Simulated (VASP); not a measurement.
Computed with AM05 GGA, VASP's PBE PAW potentials (set 64) (plane waves; VASP).

The input files of a VASP run:

INCAR:
```
SYSTEM = SnS2
PREC = Accurate; ENCUT = 520; LREAL = .FALSE.
LASPH = .TRUE.
EDIFF = 1E-7; NELM = 100; ALGO = Normal
LMAXMIX = 4
ISMEAR = 0; SIGMA = 0.05
GGA = AM
IBRION = 2; NSW = 30; ISIF = 4
EDIFFG = -0.01
LWAVE = .FALSE.; LCHARG = .FALSE.
```

File POSCAR:
```
SnS2
1
    1.8451324356    -3.1958634041     0.0000000000
    1.8451324356     3.1958634041     0.0000000000
    0.0000000000     0.0000000000     6.7936006069
Sn S
1 2
Direct
  1.0000000000   0.0000000000   1.0000000000
  0.3333330000   0.6666670000   0.2182941331
  0.6666670000   0.3333330000   0.7817058669
```

KPOINTS:
```
Automatic mesh
0
gamma
 7 7 4
0 0 0
```

POTCAR, in this order: Sn_d S (PBE.64 set). Program: vasp_std.

Output of the run:

OSZICAR:
```
       N       E                     dE             d eps       ncg     rms          rms(c)
DAV:   1     0.208359739845E+03    0.20836E+03   -0.12486E+04   953   0.171E+03
DAV:   2     0.117403767165E+02   -0.19662E+03   -0.19360E+03  1027   0.415E+02
DAV:   3    -0.131016493843E+02   -0.24842E+02   -0.23926E+02  1209   0.131E+02
DAV:   4    -0.140014264684E+02   -0.89978E+00   -0.89891E+00  1185   0.262E+01
DAV:   5    -0.140252880765E+02   -0.23862E-01   -0.23858E-01  1522   0.434E+00    0.806E+00
DAV:   6    -0.136009925525E+02    0.42430E+00   -0.10212E+00  1448   0.120E+01    0.566E+00
DAV:   7    -0.135728815607E+02    0.28111E-01   -0.27448E-01  1323   0.395E+00    0.147E+00
DAV:   8    -0.135713751578E+02    0.15064E-02   -0.28066E-02  1274   0.180E+00    0.575E-01
DAV:   9    -0.135718822568E+02   -0.50710E-03   -0.22296E-03  1279   0.397E-01    0.130E-01
DAV:  10    -0.135719314187E+02   -0.49162E-04   -0.26588E-04  1435   0.130E-01    0.704E-02
DAV:  11    -0.135720152527E+02   -0.83834E-04   -0.11575E-04  1059   0.679E-02    0.195E-02
DAV:  12    -0.135720178273E+02   -0.25746E-05   -0.35063E-06  1388   0.140E-02    0.179E-02
DAV:  13    -0.135720221653E+02   -0.43380E-05   -0.83553E-06  1055   0.181E-02    0.399E-03
DAV:  14    -0.135720221681E+02   -0.27994E-08   -0.24619E-07  1364   0.323E-03
   1 F= -.13572022E+02 E0= -.13572022E+02  d E =-.135720E+02
       N       E                     dE             d eps       ncg     rms          rms(c)
DAV:   1    -0.135778978917E+02   -0.58757E-02   -0.54545E-01   952   0.391E+00    0.387E-01
DAV:   2    -0.135797028748E+02   -0.18050E-02   -0.30114E-02  1197   0.148E+00    0.142E-01
DAV:   3    -0.135793227964E+02    0.38008E-03   -0.82989E-04  1275   0.285E-01    0.959E-02
DAV:   4    -0.135791835183E+02    0.13928E-03   -0.50881E-04  1207   0.214E-01    0.325E-02
DAV:   5    -0.135791839544E+02   -0.43611E-06   -0.83356E-05  1285   0.790E-02    0.214E-02
DAV:   6    -0.135791841109E+02   -0.15649E-06   -0.58042E-06  1396   0.245E-02    0.109E-02
DAV:   7    -0.135791844385E+02   -0.32757E-06   -0.18898E-06  1229   0.150E-02    0.464E-03
DAV:   8    -0.135791846655E+02   -0.22703E-06   -0.52757E-07  1103   0.572E-03    0.113E-03
DAV:   9    -0.135791846788E+02   -0.13362E-07   -0.13265E-07   840   0.239E-03
   2 F= -.13579185E+02 E0= -.13579185E+02  d E =-.716251E-02
       N       E                     dE             d eps       ncg     rms          rms(c)
DAV:   1    -0.135805603536E+02   -0.13757E-02   -0.13825E+00   952   0.624E+00    0.646E-01
DAV:   2    -0.135852340024E+02   -0.46736E-02   -0.77068E-02  1183   0.234E+00    0.226E-01
DAV:   3    -0.135842656257E+02    0.96838E-03   -0.21213E-03  1287   0.449E-01    0.151E-01
DAV:   4    -0.135839008322E+02    0.36479E-03   -0.13606E-03  1201   0.351E-01    0.505E-02
DAV:   5    -0.135839042281E+02   -0.33959E-05   -0.22471E-04  1204   0.128E-01    0.341E-02
DAV:   6    -0.135839041713E+02    0.56804E-07   -0.15983E-05  1416   0.414E-02    0.173E-02
DAV:   7    -0.135839051318E+02   -0.96058E-06   -0.55005E-06  1194   0.248E-02    0.674E-03
DAV:   8    -0.135839057372E+02   -0.60535E-06   -0.14363E-06  1118   0.951E-03    0.215E-03
DAV:   9    -0.135839058078E+02   -0.70654E-07   -0.43327E-07   969   0.431E-03
   3 F= -.13583906E+02 E0= -.13583906E+02  d E =-.118836E-01
       N       E                     dE             d eps       ncg     rms          rms(c)
DAV:   1    -0.136048921740E+02   -0.20986E-01   -0.83725E-01   963   0.655E+00    0.856E-01
DAV:   2    -0.135935408909E+02    0.11351E-01   -0.54160E-02  1155   0.244E+00    0.426E-01
DAV:   3    -0.135883343000E+02    0.52066E-02   -0.92545E-03  1183   0.898E-01    0.237E-01
DAV:   4    -0.135874079416E+02    0.92636E-03   -0.21691E-03  1260   0.544E-01    0.609E-02
DAV:   5    -0.135873980859E+02    0.98557E-05   -0.39547E-04  1420   0.183E-01    0.299E-02
DAV:   6    -0.135874226801E+02   -0.24594E-04   -0.63376E-05  1177   0.869E-02    0.781E-03
DAV:   7    -0.135874276581E+02   -0.49780E-05   -0.10829E-05  1034   0.311E-02    0.821E-03
DAV:   8    -0.135874290596E+02   -0.14015E-05   -0.10905E-06  1275   0.124E-02    0.441E-03
DAV:   9    -0.135874299756E+02   -0.91597E-06   -0.16821E-06  1019   0.839E-03    0.489E-04
DAV:  10    -0.135874300034E+02   -0.27850E-07   -0.95284E-08  1045   0.234E-03
   4 F= -.13587430E+02 E0= -.13587430E+02  d E =-.352420E-02
       N       E                     dE             d eps       ncg     rms          rms(c)
DAV:   1    -0.135997659327E+02   -0.12336E-01   -0.55426E-01   964   0.533E+00    0.694E-01
DAV:   2    -0.135921948591E+02    0.75711E-02   -0.36028E-02  1157   0.205E+00    0.347E-01
DAV:   3    -0.135887437850E+02    0.34511E-02   -0.61806E-03  1184   0.760E-01    0.192E-01
DAV:   4    -0.135881347894E+02    0.60900E-03   -0.14448E-03  1267   0.442E-01    0.501E-02
DAV:   5    -0.135881285443E+02    0.62451E-05   -0.27332E-04  1393   0.150E-01    0.245E-02
DAV:   6    -0.135881457345E+02   -0.17190E-04   -0.42616E-05  1190   0.709E-02    0.634E-03
DAV:   7    -0.135881490780E+02   -0.33435E-05   -0.72618E-06  1044   0.256E-02    0.659E-03
DAV:   8    -0.135881500213E+02   -0.94334E-06   -0.75489E-07  1265   0.102E-02    0.351E-03
DAV:   9    -0.135881506676E+02   -0.64627E-06   -0.11284E-06  1012   0.702E-03    0.445E-04
DAV:  10    -0.135881506877E+02   -0.20047E-07   -0.65928E-08  1035   0.209E-03
   5 F= -.13588151E+02 E0= -.13588151E+02  d E =-.424488E-02
       N       E                     dE             d eps       ncg     rms          rms(c)
DAV:   1    -0.135883996964E+02   -0.24903E-03   -0.10963E-02   965   0.749E-01    0.962E-02
DAV:   2    -0.135882489295E+02    0.15077E-03   -0.71252E-04  1190   0.335E-01    0.487E-02
DAV:   3    -0.135881802417E+02    0.68688E-04   -0.12700E-04  1326   0.122E-01    0.266E-02
DAV:   4    -0.135881690014E+02    0.11240E-04   -0.28795E-05  1412   0.621E-02    0.728E-03
DAV:   5    -0.135881688580E+02    0.14344E-06   -0.52278E-06  1386   0.204E-02    0.351E-03
DAV:   6    -0.135881692840E+02   -0.42605E-06   -0.86328E-07  1180   0.910E-03    0.882E-04
DAV:   7    -0.135881693513E+02   -0.67342E-07   -0.12086E-07   796   0.293E-03
   6 F= -.13588169E+02 E0= -.13588169E+02  d E =-.426354E-02
       N       E                     dE             d eps       ncg     rms          rms(c)
DAV:   1    -0.135881756548E+02   -0.63708E-05   -0.29621E-03   954   0.290E-01    0.272E-02
DAV:   2    -0.135881855174E+02   -0.98626E-05   -0.16512E-04  1205   0.114E-01    0.108E-02
DAV:   3    -0.135881833434E+02    0.21739E-05   -0.50198E-06  1261   0.225E-02    0.768E-03
DAV:   4    -0.135881826414E+02    0.70206E-06   -0.26626E-06  1189   0.154E-02    0.278E-03
DAV:   5    -0.135881826355E+02    0.58358E-08   -0.42628E-07  1080   0.586E-03
   7 F= -.13588183E+02 E0= -.13588183E+02  d E =-.132842E-04
```

**OUTCAR**
```
------------------------ aborting loop because EDIFF is reached ----------------------------------------
  FORCE on cell =-STRESS in cart. coord.  units (eV):
  Direction    XX          YY          ZZ          XY          YZ          ZX
  --------------------------------------------------------------------------------------
  Total        0.0650705      0.0650705      0.0652488     -0.0000000      0.0000000      0.0000000
  in kB        1.3012143      1.3012145      1.3047804     -0.0000000      0.0000000      0.0000000
  external PRESSURE =       1.3024031 kB  Pullay stress =       0.0000000 kB
  volume of cell :       80.12
      direct lattice vectors                 reciprocal lattice vectors
     1.824900686 -3.160820945  0.000000000     0.273987513 -0.158186752 -0.000000000
     1.824900686  3.160820945 -0.000000000     0.273987513  0.158186752 -0.000000000
     0.000000000  0.000000000  6.945070111    -0.000000000  0.000000000  0.143987027
  FREE ENERGIE OF THE ION-ELECTRON SYSTEM (eV)
  ---------------------------------------------------
  free  energy   TOTEN  =       -13.5881826355 eV

  energy  without entropy=      -13.5881826355  energy(sigma->0) =      -13.58818264

 reached required accuracy - stopping structural energy minimisation
```
(Selected blocks of OUTCAR.)

CONTCAR:
```
SnS2
   1.00000000000000
     1.8249006861504959   -3.1608209452134495    0.0000000000000000
     1.8249006861504959    3.1608209452134495   -0.0000000000000000
     0.0000000000000000    0.0000000000000000    6.9450701106684036
  Sn              S
     1     2
Direct
     1.0000000000000000    0.0000000000000000    0.0000000000000000
     0.3333330000000032    0.6666669999999968    0.2115955663913713
     0.6666669999999968    0.3333330000000032    0.7884044336086287
```

OUTCAR:
```
 val. band max:        2.8032391784   @ k =   0.1429   0.0000   0.2500

 cond. band min:       4.4508580413   @ k =   0.4286   0.0000   0.5000


 Fermi energy:         3.0512650512

 k-point     1 :       0.0000    0.0000    0.0000
  band No.  band energies     occupation
      1     -17.9058      2.00000
      2     -17.9058      2.00000
      3     -17.8668      2.00000
      4     -17.8374      2.00000
      5     -17.8373      2.00000
      6     -10.7342      2.00000
      7      -8.8648      2.00000
      8      -2.2616      2.00000
      9       2.2577      2.00000
     10       2.3041      2.00000
     11       2.3042      2.00000
     12       2.6886      2.00000
     13       2.6886      2.00000
     14       5.0773      0.00000
     15       6.5994      0.00000
     16       8.2482      0.00000
     17       8.2482      0.00000

 k-point     2 :       0.1429    0.0000    0.0000
  band No.  band energies     occupation
      1     -17.9188      2.00000
      2     -17.8940      2.00000
      3     -17.8578      2.00000
      4     -17.8449      2.00000
      5     -17.8363      2.00000
      6     -10.5051      2.00000
      7      -8.7004      2.00000
      8      -2.3028      2.00000
      9       0.9086      2.00000
     10       1.7527      2.00000
     11       1.8781      2.00000
     12       2.3160      2.00000
     13       2.8022      2.00000
     14       5.7472      0.00000
     15       7.3272      0.00000
     16       8.2049      0.00000
     17       8.7092      0.00000

 k-point     3 :       0.2857    0.0000    0.0000
  band No.  band energies     occupation
      1     -17.9528      2.00000
      2     -17.8766      2.00000
      3     -17.8645      2.00000
      4     -17.8299      2.00000
      5     -17.8244      2.00000
      6      -9.8588      2.00000
      7      -8.3323      2.00000
      8      -2.8506      2.00000
      9      -0.6501      2.00000
     10       0.7710      2.00000
     11       1.0048      2.00000
...
```

Without a dispersion term in the relaxation, distances and binding between the weakly bound layers, chains or molecules are unreliable, and so is what depends on them. Unless said otherwise, spin-orbit coupling is left out, though it shifts the bands of the heavy elements here.

The compound is SnS2 in the 1T layered structure. This cell is one point of a volume scan, at 1.03 of the reference volume. Symmetry was kept, so distortions that lower it aren't found.
